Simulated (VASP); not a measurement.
Level of theory: LDA (Ceperley-Alder, Perdew-Zunger), VASP's LDA PAW potentials (set 64) (plane waves; VASP 6.6.1).

VASP input:

POSCAR:
```
PbF2
1.0
  0.0000000000   2.7593898925   2.7593898925
  2.7593898925   0.0000000000   2.7593898925
  2.7593898925   2.7593898925   0.0000000000
Pb F
1 2
Cartesian
  0.0000000000   0.0000000000   0.0000000000
  1.3796949463   1.3796949463   1.3796949463
  4.1390848388   4.1390848388   4.1390848388
```

### KPOINTS
```
Automatic mesh
0
Gamma
7 7 7
0 0 0
```

INCAR:
```
NSW = 40
LMAXMIX = 4   # l cut-off of mixed one-centre charges
NELM = 100   # most electronic steps
ISMEAR = 0   # Gaussian
ENCUT = 620   # plane-wave cut-off (eV)
IBRION = 2   # conjugate gradients
LASPH = T
ALGO = Normal
LREAL = F   # projection in real space or not
SIGMA = 0.05   # width (eV)
PREC = Accurate
EDIFF = 1E-6
PSTRESS = 300   # kbar
LCHARG = F
ISIF = 3   # ions, shape and volume
SYSTEM = PbF2
EDIFFG = -0.02   # ionic stop
LWAVE = F
```

POTCAR, in this order: Pb_d F (LDA.64 set). Program: vasp_std.

Energy and stress use the plane-wave basis of the starting cell.

Question: Predict the energy per atom (σ→0), volume per atom.

Answer: 
```json
{
 "energy per atom (σ→0)": "-490.1 kJ/mol-atom",
 "volume_per_atom": "13.30 Å³/atom"
}
```

OSZICAR:
```
...
   3 F= -.77675152E+01 E0= -.77675152E+01  d E =-.703168E-01
       N       E                     dE             d eps       ncg     rms          rms(c)
DAV:   1    -0.152385525870E+02    0.73153E-02   -0.88340E-03   904   0.151E+00    0.127E-01
DAV:   2    -0.152382561823E+02    0.29640E-03   -0.11389E-03   758   0.396E-01    0.287E-02
DAV:   3    -0.152382303109E+02    0.25871E-04   -0.71026E-05   860   0.181E-01    0.975E-03
DAV:   4    -0.152382275516E+02    0.27593E-05   -0.16221E-05   728   0.743E-02    0.368E-03
DAV:   5    -0.152382276452E+02   -0.93600E-07   -0.22197E-06   568   0.223E-02
   4 F= -.77675513E+01 E0= -.77675513E+01  d E =-.703530E-01
```

The compound is PbF2 in the fluorite structure, the β form. This run relaxes it under an external pressure of 30 GPa. Symmetry was kept, so distortions that lower it aren't found.
